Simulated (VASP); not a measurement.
# Fe in VASP: single point with PBE

Aim: the single point of Fe with PBE.

Program: VASP 6.6.1. These are calculated values, not measurements. Logs are shortened: lines on timing, memory, paths and dates and some standing lists are left out, and cuts for length are marked.

## 1. The structure

The cell holds a slab with vacuum, 1 atom: a = 2.822 Å, b = 2.822 Å, c = 14.000 Å, α = 90.00°, β = 90.00°, γ = 120.00°.

The cell was built by a generator and needn't be a form met in nature.

## 2. Single point, PBE, collinear spin, typed start

File INCAR:

```
SYSTEM = Fe
PREC = Accurate
ENCUT = 520
EDIFF = 1E-6
ISMEAR = -1
SIGMA = 0.05
LREAL = .False.
LASPH = .True.
NELM = 150
ALGO = Normal
ISIF = 2
LWAVE = .False.
LCHARG = .False.
ISPIN = 2
MAGMOM = 3.1
LORBIT = 11
LMAXMIX = 4
GGA = PE
NBANDS = 14
```

File KPOINTS:

```
Automatic mesh
0
Gamma
  18 18 1
  0 0 0
```

File POSCAR:

```
Fe
1.0
    2.8220001800      0.0000000000      0.0000000000
   -1.4110000900      2.4439238400      0.0000000000
    0.0000000000      0.0000000000     14.0000000000
Fe
1
Direct
    0.0000000000      0.0000000000      0.5000000000
```

Potentials or basis: VASP PAW PBE potentials, release 64 (Fe).

Run with:

```bash
$ cat potpaw_PBE.64/Fe/POTCAR > POTCAR
$ mpirun -np 1 vasp_std > vasp.out
```

OUTCAR:

```text
SYSTEM = Fe
   PREC = Accurate
   ENCUT = 520
   EDIFF = 1E-6
   ISMEAR = -1
   LREAL = .False.
   LASPH = .True.
   NELM = 150
   ISIF = 2
   ISPIN = 2
   LORBIT = 11
   GGA = PE

 ion  position               nearest neighbor table
   1  0.000  0.000  0.500-

  LATTYP: Found a hexagonal cell.
 ALAT       =     2.8220001800
 C/A-ratio  =     4.9610202364

  Lattice vectors:

 A1 = (   2.8220001800,   0.0000000000,   0.0000000000)
 A2 = (  -1.4110000900,   2.4439238400,   0.0000000000)
 A3 = (   0.0000000000,   0.0000000000,  14.0000000000)

Analysis of symmetry for initial positions (statically):
=====================================================================
 Subroutine PRICEL returns:
 Original cell was already a primitive cell.

 Routine SETGRP: Setting up the symmetry group for a
 hexagonal supercell.

 Subroutine GETGRP returns: Found 24 space group operations
 (whereof 24 operations were pure point group operations)
 out of a pool of 24 trial point group operations.

The static configuration has the point symmetry D_6h.

Analysis of symmetry for dynamics (positions and initial velocities):
=====================================================================
 Subroutine PRICEL returns:
 Original cell was already a primitive cell.

 Routine SETGRP: Setting up the symmetry group for a
 hexagonal supercell.

 Subroutine GETGRP returns: Found 24 space group operations
 (whereof 24 operations were pure point group operations)
 out of a pool of 24 trial point group operations.

The dynamic configuration has the point symmetry D_6h.

Analysis of structural, dynamic, and magnetic symmetry:
=====================================================================
 Subroutine PRICEL returns:
 Original cell was already a primitive cell.

 Routine SETGRP: Setting up the symmetry group for a
 hexagonal supercell.

 Subroutine GETGRP returns: Found 24 space group operations
 (whereof 24 operations were pure point group operations)
 out of a pool of 24 trial point group operations.

The overall configuration has the point symmetry D_6h.

 Subroutine INISYM returns: Found 24 space group operations
 (whereof 24 operations are pure point group operations),
 and found     1 'primitive' translations

----------------------------------------------------------------------------------------

                                     Primitive cell

  volume of cell :      96.5545

  direct lattice vectors                    reciprocal lattice vectors
     2.822000180  0.000000000  0.000000000     0.354358588  0.204589027  0.000000000
    -1.411000090  2.443923840  0.000000000     0.000000000  0.409178054  0.000000000
     0.000000000  0.000000000 14.000000000     0.000000000  0.000000000  0.071428571

  length of vectors
     2.822000180  2.822000175 14.000000000     0.409178053  0.409178054  0.071428571

  position of ions in fractional coordinates (direct lattice)
     0.000000000  0.000000000  0.500000000

  ion indices of the primitive-cell ions
   primitive index   ion index
                 1           1

----------------------------------------------------------------------------------------

 KPOINTS: Automatic mesh

Automatic generation of k-mesh.
 Grid dimensions read from file:
 generate k-points for:   18   18    1

 Generating k-lattice:

  Cartesian coordinates                     Fractional coordinates (reciprocal lattice)
     0.019686588  0.011366057  0.000000000     0.055555556  0.000000000  0.000000000
     0.000000000  0.022732114  0.000000000     0.000000000  0.055555556  0.000000000
     0.000000000  0.000000000  0.071428571     0.000000000  0.000000000  1.000000000

  Length of vectors
     0.022732114  0.022732114  0.071428571

  Shift w.r.t. Gamma in fractional coordinates (k-lattice)
     0.000000000  0.000000000  0.000000000

 Subroutine IBZKPT returns following result:
 ===========================================

 Found     37 irreducible k-points:

 Following reciprocal coordinates:
            Coordinates               Weight
  0.000000  0.000000  0.000000      1.000000
  0.055556  0.000000  0.000000      6.000000
  0.111111  0.000000  0.000000      6.000000
  0.166667  0.000000  0.000000      6.000000
  0.222222  0.000000  0.000000      6.000000
  0.277778  0.000000  0.000000      6.000000
[... 16 lines left out ...]
  0.333333  0.111111  0.000000     12.000000
  0.388889  0.111111  0.000000     12.000000
 [... further k-points ...]
   k-points           NKPTS =     37   k-points in BZ     NKDIM =     37   number of bands    NBANDS=     14
   number of dos      NEDOS =    301   number of ions     NIONS =      1
   total plane-waves  NPLWV =  62208
   dimension x,y,z NGX =    24 NGY =   24 NGZ =  108
   dimension x,y,z NGXF=    48 NGYF=   48 NGZF=  216
   ions per type =               1
   NGX,Y,Z   is equivalent  to a cutoff of  14.14, 14.14, 12.82 a.u.
   NGXF,Y,Z  is equivalent  to a cutoff of  28.28, 28.28, 25.65 a.u.
 SYSTEM =  Fe
   PREC   = accura    normal or accurate (medium, high low for compatibility)
   ISTART =      0    job   : 0-new  1-cont  2-samecut
   ICHARG =      2    charge: 1-file 2-atom 10-const
   ISPIN  =      2    spin polarized calculation?
   LNONCOLLINEAR =      F non collinear calculations
   LSORBIT =      F    spin-orbit coupling
   LASPH  =      T    aspherical Exc in radial PAW
   ENCUT  =  520.0 eV  38.22 Ry    6.18 a.u.   5.25  5.25 26.03*2*pi/ulx,y,z
   NELM   =    150;   NELMIN=  2; NELMDL= -5     # of ELM steps
   EDIFF  = 0.1E-05   stopping-criterion for ELM
   LREAL  =      F    real-space projection
   EDIFFG = 0.1E-04   stopping-criterion for IOM
   NSW    =      0    number of steps for IOM
   IBRION =     -1    ionic relax: 0-MD 1-quasi-New 2-CG
   NFREE  =      0    steps in history (QN), initial steepest desc. (CG)
   ISIF   =      2    stress and relaxation
   ISYM   =      2    0-nonsym 1-usesym 2-fastsym
   POTIM  = 0.5000    time-step for ionic-motion
   TEBEG  =    0.0;   TEEND  =   0.0 temperature during run
   PSTRESS=    0.0 pullay stress
   NELECT =       8.0000    total number of electrons
   NUPDOWN=      -1.0000    fix difference up-down
   EMIN   =  10.00;   EMAX   =-10.00  energy-range for DOS
   EFERMI =   0.00;   METHOD = LEGACY
   ISMEAR =    -1;   SIGMA  =   0.05  broadening in eV -4-tet -1-fermi 0-gaus
   EFERMI_NEDOS =   21; number of points for ismear=-14 and -15
   IALGO  =     38    algorithm
   IMIX   =      4    mixing-type and parameters
     AMIX     =   0.40;   BMIX     =  1.00
     AMIX_MAG =   1.60;   BMIX_MAG =  1.00
  volume/ion in A,a.u.               =      96.55       651.58
  Fermi-wavevector in a.u.,A,eV,Ry     =   0.713697  1.348692  6.930311  0.509364
  Thomas-Fermi vector in A             =   1.801403
   LORBIT       =     11    0 simple, 1 ext, 2 COOP (PROOUT), +10 PAW based schemes
   GGA     = PE    functional components
   LHFCALC =     F    Hartree Fock is set to
   AEXX    =    0.0000 exact exchange contribution
   IVDW    =     0    specifies the selected vdW correction
   LEPSILON=     F    determine dielectric tensor
   LRPA    =     F    only Hartree local field effects (RPA)
 spin polarized calculation
  energy-cutoff  :      520.00
  volume of cell :       96.55
 maximum number of plane-waves:      2617
 NGX is ok and might be reduce to    24
   NGX = 11   NGY = 11   NGZ = 53

 number of electron       7.9999998 magnetization       3.0635405

 Free energy of the ion-electron system (eV)
  ---------------------------------------------------
  ext. energy  EPLUGINS =         0.00000000
  ---------------------------------------------------
  free energy    TOTEN  =        -6.13397166 eV

  energy without entropy =       -6.11677613  energy(sigma->0) =       -6.12537390

 E-fermi :  -2.7299     XC(G=0):  -3.0646

 val. band max:       -2.7365915328   @ k =   0.1111   0.1111   0.0000
 cond. band min:      -2.7170898335   @ k =   0.0000   0.0000   0.0000
 fundamental gap:      0.0195016993
 Fermi energy:        -2.7298923189

 spin component 1

 k-point     1 :       0.0000    0.0000    0.0000
  band No.  band energies     occupation
      1      -7.8332      1.00000
      2      -5.7885      1.00000
      3      -5.1230      1.00000
      4      -5.1230      1.00000
      5      -4.6805      1.00000
      6      -4.6805      1.00000
      7      -2.4287      0.00242
      8       0.9220      0.00000
      9       2.0415      0.00000
     10       2.4624      0.00000
     11       5.4992      0.00000
     12       6.0848      0.00000
     13      10.7302      0.00000
     14      11.3000      0.00000
[... 375 lines left out ...]
 k-point    24 :       0.3889    0.1111    0.0000
  band No.  band energies     occupation
      1      -6.1197      1.00000
      2      -5.7408      1.00000
      3      -5.3403      1.00000
      4      -4.9572      1.00000
      5      -4.3397      1.00000
      6      -1.5288      0.00000
      7       2.0366      0.00000
      8       3.1207      0.00000
      9       6.0564      0.00000
     10       6.3966      0.00000
     11       7.5296      0.00000
     12       7.5361      0.00000
     13       8.6506      0.00000
     14       8.9058      0.00000

 [... further k-points ...]

 spin component 2

 k-point     1 :       0.0000    0.0000    0.0000
  band No.  band energies     occupation
      1      -7.3246      1.00000
      2      -2.7171      0.43634
      3      -2.3978      0.00130
      4      -2.3978      0.00130
      5      -2.1908      0.00002
      6      -1.7451      0.00000
      7      -1.7451      0.00000
      8       0.9815      0.00000
      9       1.9802      0.00000
     10       2.6309      0.00000
     11       5.5135      0.00000
     12       6.2474      0.00000
     13      10.7383      0.00000
     14      11.4578      0.00000
[... 375 lines left out ...]
 k-point    24 :       0.3889    0.1111    0.0000
  band No.  band energies     occupation
      1      -4.0188      1.00000
      2      -3.3148      0.99999
      3      -2.2089      0.00003
      4      -2.1326      0.00001
      5      -1.7733      0.00000
      6      -0.3001      0.00000
      7       3.2206      0.00000
      8       3.7095      0.00000
      9       6.0396      0.00000
     10       6.6445      0.00000
     11       7.5459      0.00000
     12       7.5732      0.00000
     13       8.8364      0.00000
     14       9.3717      0.00000

 [... further k-points ...]
[... 5 lines left out ...]
  --------------------------------------------------------------------------------------
  -------------------------------------------------------------------------------------
  Total       -3.2365760     -3.2365760     -0.0000122      0.0000000     -0.0000000     -0.0000000
  in kB      -53.7061050    -53.7061048     -0.0002023      0.0000000     -0.0000000     -0.0000000
  external PRESSURE =     -35.8041374 kB  Pullay stress =       0.0000000 kB

 VOLUME and BASIS-vectors are now :
 -----------------------------------------------------------------------------
  energy-cutoff  :      520.00
  volume of cell :       96.55
      direct lattice vectors                 reciprocal lattice vectors
     2.822000180  0.000000000  0.000000000     0.354358588  0.204589027  0.000000000
    -1.411000090  2.443923840  0.000000000     0.000000000  0.409178054  0.000000000
     0.000000000  0.000000000 14.000000000     0.000000000  0.000000000  0.071428571

 POSITION                                       TOTAL-FORCE (eV/Angst)
 -----------------------------------------------------------------------------------
      0.00000      0.00000      7.00000         0.000000      0.000000      0.000000
 -----------------------------------------------------------------------------------
    total drift:                               -0.000000     -0.000000      0.000000

  FREE ENERGIE OF THE ION-ELECTRON SYSTEM (eV)
  ---------------------------------------------------
  free  energy   TOTEN  =        -6.1339716588 eV

  energy  without entropy=       -6.1167761347  energy(sigma->0) =       -6.12537390

 total charge

# of ion       s       p       d       tot
------------------------------------------
    1        0.407   0.184   6.052   6.643

 magnetization (x)

# of ion       s       p       d       tot
------------------------------------------
    1        0.011  -0.018   3.052   3.045
```

Wall time 77 s (1 thread of Intel Xeon 6975P-C (Granite Rapids), shared host); peak memory 0.31 GiB.

Results:

```yaml
Free_energy: -6.1340 eV
Band_gap_on_the_k_mesh: none (metal or under the smearing width)
Net_moment: 3.06 μB per cell
Site_moments: Fe +3.04 μB
Valence_electrons_inside_the_program's_atomic_spheres: Fe 6.64
```
